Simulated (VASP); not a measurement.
# La3Ru (Pm-3m) in VASP: single point with PBE

Aim: the single point of La3Ru with PBE.

Program: VASP 6.6.1. These are calculated values, not measurements. Logs are shortened: lines on timing, memory, paths and dates and some standing lists are left out, and cuts for length are marked.

## Step 1: The cell of the first run

It takes space group Pm-3m (No. 221, cubic). Conventional cell: a = 4.988 Å, b = 4.988 Å, c = 4.988 Å, α = 90.00°, β = 90.00°, γ = 90.00°. Within 4.6 Å of La (site symmetry 4/mmm) lie 8 La at 3.53 Å and 4 Ru at 3.53 Å. Within 4.6 Å of Ru (site symmetry m-3m) lie 12 La at 3.53 Å.

## Step 2: Single point, PBE, non-collinear spin, zero start, spin-orbit coupling

INCAR reads:

```
SYSTEM = La3Ru
PREC = Accurate
ENCUT = 500
EDIFF = 1E-6
ISMEAR = -1
SIGMA = 0.1
LREAL = .FALSE.
LASPH = .TRUE.
NELM = 200
ALGO = Normal
ISIF = 2
LWAVE = .FALSE.
LCHARG = .TRUE.
MAGMOM = 0 0 0 0 0 0 0 0 0 0 0 0
LORBIT = 11
LSORBIT = .TRUE.
GGA_COMPAT = .FALSE.
LORBMOM = .TRUE.
LMAXMIX = 6
GGA = PE
LVHAR = .TRUE.
NBANDS = 61
```

KPOINTS reads:

```
regular mesh
0
G
  7 7 7
  0 0 0
```

POSCAR reads:

```
La3Ru
1.0
    4.9877300000      0.0000000000      0.0000000000
    0.0000000000      4.9877300000      0.0000000000
    0.0000000000      0.0000000000      4.9877300000
La Ru
3 1
Direct
    0.0000000000      0.5000000000      0.5000000000
    0.5000000000      0.0000000000      0.5000000000
    0.5000000000      0.5000000000      0.0000000000
    0.0000000000      0.0000000000      0.0000000000
```

Potentials or basis: VASP PAW PBE potentials, release 64 (La, Ru_pv).

Command:

```
> cat potpaw_PBE.64/La/POTCAR potpaw_PBE.64/Ru_pv/POTCAR > POTCAR
> mpirun -np 1 vasp_ncl > vasp.out
```

OUTCAR:

```text
SYSTEM = La3Ru
   PREC = Accurate
   ENCUT = 500
   EDIFF = 1E-6
   ISMEAR = -1
   LREAL = .FALSE.
   LASPH = .TRUE.
   NELM = 200
   ISIF = 2
   LORBIT = 11
   LSORBIT = .TRUE.
   GGA = PE

 ion  position               nearest neighbor table
   1  0.000  0.500  0.500-   2 3.53   3 3.53   3 3.53   2 3.53   2 3.53   3 3.53   3 3.53   2 3.53

   2  0.500  0.000  0.500-   1 3.53   3 3.53   3 3.53   1 3.53   3 3.53   3 3.53   1 3.53   1 3.53

   3  0.500  0.500  0.000-   1 3.53   2 3.53   1 3.53   2 3.53   2 3.53   2 3.53   1 3.53   1 3.53

   4  0.000  0.000  0.000-

  LATTYP: Found a simple cubic cell.
 ALAT       =     4.9877300000

  Lattice vectors:

 A1 = (   4.9877300000,   0.0000000000,   0.0000000000)
 A2 = (   0.0000000000,   4.9877300000,   0.0000000000)
 A3 = (   0.0000000000,   0.0000000000,   4.9877300000)

Analysis of symmetry for initial positions (statically):
=====================================================================
 Subroutine PRICEL returns:
 Original cell was already a primitive cell.

 Routine SETGRP: Setting up the symmetry group for a
 simple cubic supercell.

 Subroutine GETGRP returns: Found 48 space group operations
 (whereof 48 operations were pure point group operations)
 out of a pool of 48 trial point group operations.

The static configuration has the point symmetry O_h .

Analysis of symmetry for dynamics (positions and initial velocities):
=====================================================================
 Subroutine PRICEL returns:
 Original cell was already a primitive cell.

 Routine SETGRP: Setting up the symmetry group for a
 simple cubic supercell.

 Subroutine GETGRP returns: Found 48 space group operations
 (whereof 48 operations were pure point group operations)
 out of a pool of 48 trial point group operations.

The dynamic configuration has the point symmetry O_h .

Analysis of structural, dynamic, and magnetic symmetry:
=====================================================================
 Subroutine PRICEL returns:
 Original cell was already a primitive cell.

 Routine SETGRP: Setting up the symmetry group for a
 simple cubic supercell.

 Subroutine GETGRP returns: Found 48 space group operations
 (whereof 48 operations were pure point group operations)
 out of a pool of 48 trial point group operations.

The overall configuration has the point symmetry O_h .

 Subroutine INISYM returns: Found 48 space group operations
 (whereof 48 operations are pure point group operations),
 and found     1 'primitive' translations

----------------------------------------------------------------------------------------

                                     Primitive cell

  volume of cell :     124.0820

  direct lattice vectors                    reciprocal lattice vectors
     4.987730000  0.000000000  0.000000000     0.200492007  0.000000000  0.000000000
     0.000000000  4.987730000  0.000000000     0.000000000  0.200492007  0.000000000
     0.000000000  0.000000000  4.987730000     0.000000000  0.000000000  0.200492007

  length of vectors
     4.987730000  4.987730000  4.987730000     0.200492007  0.200492007  0.200492007

  position of ions in fractional coordinates (direct lattice)
     0.000000000  0.500000000  0.500000000
     0.500000000  0.000000000  0.500000000
     0.500000000  0.500000000  0.000000000
     0.000000000  0.000000000  0.000000000

  ion indices of the primitive-cell ions
   primitive index   ion index
                 1           1
                 2           2
                 3           3
                 4           4

----------------------------------------------------------------------------------------

 KPOINTS: regular mesh

Automatic generation of k-mesh.
 Grid dimensions read from file:
 generate k-points for:    7    7    7

 Generating k-lattice:

  Cartesian coordinates                     Fractional coordinates (reciprocal lattice)
     0.028641715  0.000000000  0.000000000     0.142857143  0.000000000  0.000000000
     0.000000000  0.028641715  0.000000000     0.000000000  0.142857143  0.000000000
     0.000000000  0.000000000  0.028641715     0.000000000  0.000000000  0.142857143

  Length of vectors
     0.028641715  0.028641715  0.028641715

  Shift w.r.t. Gamma in fractional coordinates (k-lattice)
     0.000000000  0.000000000  0.000000000

 Subroutine IBZKPT returns following result:
 ===========================================

 Found     20 irreducible k-points:

 Following reciprocal coordinates:
[... 62 lines left out ...]
  Thomas-Fermi vector in A             =   2.320720
   LORBIT       =     11    0 simple, 1 ext, 2 COOP (PROOUT), +10 PAW based schemes
   GGA     = PE    functional components
   LHFCALC =     F    Hartree Fock is set to
   AEXX    =    0.0000 exact exchange contribution
   IVDW    =     0    specifies the selected vdW correction
   LEPSILON=     F    determine dielectric tensor
   LRPA    =     F    only Hartree local field effects (RPA)
  energy-cutoff  :      500.00
  volume of cell :      124.08
 maximum number of plane-waves:      6334
   NGX = 19   NGY = 19   NGZ = 19

 number of electron      46.9999995 magnetization       0.0000000      0.0000000      0.0000000

 number of electron      46.9999995 magnetization      -0.0000000      0.0000000      0.0000000

 number of electron      46.9999995 magnetization      -0.0000000     -0.0000000     -0.0000000

 number of electron      46.9999995 magnetization       0.0000000     -0.0000000     -0.0000000

 Free energy of the ion-electron system (eV)
  ---------------------------------------------------
  ext. energy  EPLUGINS =         0.00000000
  ---------------------------------------------------
  free energy    TOTEN  =       -23.99393398 eV

  energy without entropy =      -23.79259521  energy(sigma->0) =      -23.89326459

 E-fermi :   8.2761     XC(G=0): -10.1410

 val. band max:        8.2714566680   @ k =   0.1429   0.1429   0.0000
 cond. band min:       8.3147466362   @ k =   0.4286   0.2857   0.0000
 fundamental gap:      0.0432899682
 Fermi energy:         8.2760804211

 k-point     1 :       0.0000    0.0000    0.0000
  band No.  band energies     occupation
      1     -35.6503      1.00000
      2     -35.6503      1.00000
      3     -32.3646      1.00000
      4     -32.3646      1.00000
      5     -32.3646      1.00000
      6     -32.3646      1.00000
[... 1229 lines left out ...]
     58       9.7914      0.00000
     59       9.8282      0.00000
 [bands above 59 left out]

------------------------ aborting loop because EDIFF is reached ----------------------------------------

  FORCE on cell =-STRESS in cart. coord.  units (eV):
  Direction    XX          YY          ZZ          XY          YZ          ZX
  --------------------------------------------------------------------------------------
  -------------------------------------------------------------------------------------
  Total       -3.4065167     -3.4065167     -3.4065167     -0.0000000      0.0000000     -0.0000000
  in kB      -43.9857806    -43.9857806    -43.9857806     -0.0000000      0.0000000     -0.0000000
  external PRESSURE =     -43.9857806 kB  Pullay stress =       0.0000000 kB

 VOLUME and BASIS-vectors are now :
 -----------------------------------------------------------------------------
  energy-cutoff  :      500.00
  volume of cell :      124.08
      direct lattice vectors                 reciprocal lattice vectors
     4.987730000  0.000000000  0.000000000     0.200492007  0.000000000  0.000000000
     0.000000000  4.987730000  0.000000000     0.000000000  0.200492007  0.000000000
     0.000000000  0.000000000  4.987730000     0.000000000  0.000000000  0.200492007

 POSITION                                       TOTAL-FORCE (eV/Angst)
 -----------------------------------------------------------------------------------
      0.00000      2.49386      2.49386         0.000000      0.000000      0.000000
      2.49386      0.00000      2.49386         0.000000      0.000000      0.000000
      2.49386      2.49386      0.00000         0.000000      0.000000      0.000000
      0.00000      0.00000      0.00000         0.000000      0.000000      0.000000
 -----------------------------------------------------------------------------------
    total drift:                                0.000000      0.000000      0.000000

  FREE ENERGIE OF THE ION-ELECTRON SYSTEM (eV)
  ---------------------------------------------------
  free  energy   TOTEN  =       -23.9939339799 eV

  energy  without entropy=      -23.7925952092  energy(sigma->0) =      -23.89326459

 orbital moment (x)

 # of ion     p       d       f       tot
 ------------------------------------------------
  1        -0.000   0.000   0.000   0.000
  2         0.000   0.000  -0.000  -0.000
  3        -0.000   0.000   0.000   0.000
  4         0.000  -0.000   0.000  -0.000
 ------------------------------------------------
           -0.000   0.000  -0.000   0.000

 orbital moment (y)

 # of ion     p       d       f       tot
 ------------------------------------------------
  1         0.000  -0.000  -0.000  -0.000
  2         0.000  -0.000   0.000  -0.000
  3         0.000  -0.000  -0.000  -0.000
  4        -0.000  -0.000   0.000  -0.000
 ------------------------------------------------
            0.000  -0.000  -0.000  -0.000

 orbital moment (z)

 # of ion     p       d       f       tot
 ------------------------------------------------
  1         0.000   0.000  -0.000  -0.000
  2         0.000   0.000   0.000   0.000
  3         0.000   0.000   0.000   0.000
  4         0.000   0.000   0.000   0.000
 ------------------------------------------------
            0.000   0.000   0.000   0.000

 Spin-Orbit-Coupling matrix elements

 Ion:    1  E_soc:     -0.6022609
 l=   1
     0.0000000    -0.0994290    -0.0985962
    -0.0994290     0.0000000    -0.0985962
    -0.0985962    -0.0985962     0.0000000
 l=   2
     0.0000000    -0.0002708     0.0000000    -0.0001435    -0.0010451
    -0.0002708     0.0000000    -0.0009188    -0.0002708    -0.0003063
     0.0000000    -0.0009188     0.0000000    -0.0005916     0.0000000
    -0.0001435    -0.0002708    -0.0005916     0.0000000    -0.0004535
    -0.0010451    -0.0003063     0.0000000    -0.0004535     0.0000000
 l=   3
     0.0000000    -0.0000311     0.0000000     0.0000000     0.0000000    -0.0000209    -0.0000892
    -0.0000311     0.0000000    -0.0000300     0.0000000    -0.0000135    -0.0000611    -0.0000081
     0.0000000    -0.0000300     0.0000000    -0.0001132    -0.0000080    -0.0000366     0.0000000
     0.0000000     0.0000000    -0.0001132     0.0000000    -0.0000484     0.0000000     0.0000000
[... 49 lines left out ...]
 l=   2
     0.0000000    -0.0027851     0.0000000    -0.0027851    -0.0098772
    -0.0027851     0.0000000    -0.0074079    -0.0027851    -0.0024693
     0.0000000    -0.0074079     0.0000000    -0.0074079     0.0000000
    -0.0027851    -0.0027851    -0.0074079     0.0000000    -0.0024693
    -0.0098772    -0.0024693     0.0000000    -0.0024693     0.0000000
 l=   3
     0.0000000     0.0000000     0.0000000     0.0000000     0.0000000     0.0000000     0.0000000
     0.0000000     0.0000000     0.0000000     0.0000000     0.0000000     0.0000000     0.0000000
     0.0000000     0.0000000     0.0000000     0.0000000     0.0000000     0.0000000     0.0000000
     0.0000000     0.0000000     0.0000000     0.0000000     0.0000000     0.0000000     0.0000000
     0.0000000     0.0000000     0.0000000     0.0000000     0.0000000     0.0000000     0.0000000
     0.0000000     0.0000000     0.0000000     0.0000000     0.0000000     0.0000000     0.0000000
     0.0000000     0.0000000     0.0000000     0.0000000     0.0000000     0.0000000     0.0000000

 total charge

# of ion       s       p       d       f       tot
--------------------------------------------------
    1        2.057   5.565   0.870   0.127   8.620
    2        2.057   5.565   0.870   0.127   8.620
    3        2.057   5.565   0.870   0.127   8.620
    4        0.344   6.052   5.976   0.000  12.371
--------------------------------------------------
tot          6.515  22.748   8.586   0.381  38.230

 magnetization (x)

# of ion       s       p       d       f       tot
--------------------------------------------------
    1        0.000   0.000   0.000   0.000   0.000
    2        0.000  -0.000  -0.000   0.000  -0.000
    3        0.000   0.000   0.000  -0.000   0.000
    4        0.000  -0.000  -0.000   0.000  -0.000
--------------------------------------------------
tot          0.000  -0.000  -0.000   0.000  -0.000

 magnetization (y)

# of ion       s       p       d       f       tot
--------------------------------------------------
    1       -0.000  -0.000  -0.000   0.000  -0.000
    2       -0.000  -0.000   0.000   0.000   0.000
    3        0.000   0.000  -0.000  -0.000  -0.000
    4       -0.000  -0.000  -0.000   0.000  -0.000
--------------------------------------------------
tot         -0.000  -0.000  -0.000  -0.000  -0.000

 magnetization (z)

# of ion       s       p       d       f       tot
--------------------------------------------------
    1        0.000   0.000  -0.000  -0.000   0.000
    2        0.000   0.000   0.000   0.000   0.000
    3       -0.000   0.000  -0.000   0.000  -0.000
    4        0.000   0.000   0.000   0.000   0.000
--------------------------------------------------
tot          0.000   0.000  -0.000   0.000  -0.000
```

Wall time 2.9 min (1 thread of Intel Xeon 6975P-C (Granite Rapids), shared host); peak memory 0.53 GiB.

What came out:

* Free energy: -23.9939 eV
* Pressure: -4.4 GPa
* Net moment: 0.00 μB per cell
* Valence electrons inside the program's atomic spheres: La 8.62; Ru 12.37

Moments on the atoms (μB; x, y, z):
```
La  0.00 0.00 0.00
La  0.00 0.00 0.00
La  0.00 0.00 0.00
Ru  0.00 0.00 0.00
```

Caveat: the cell stands under tension.
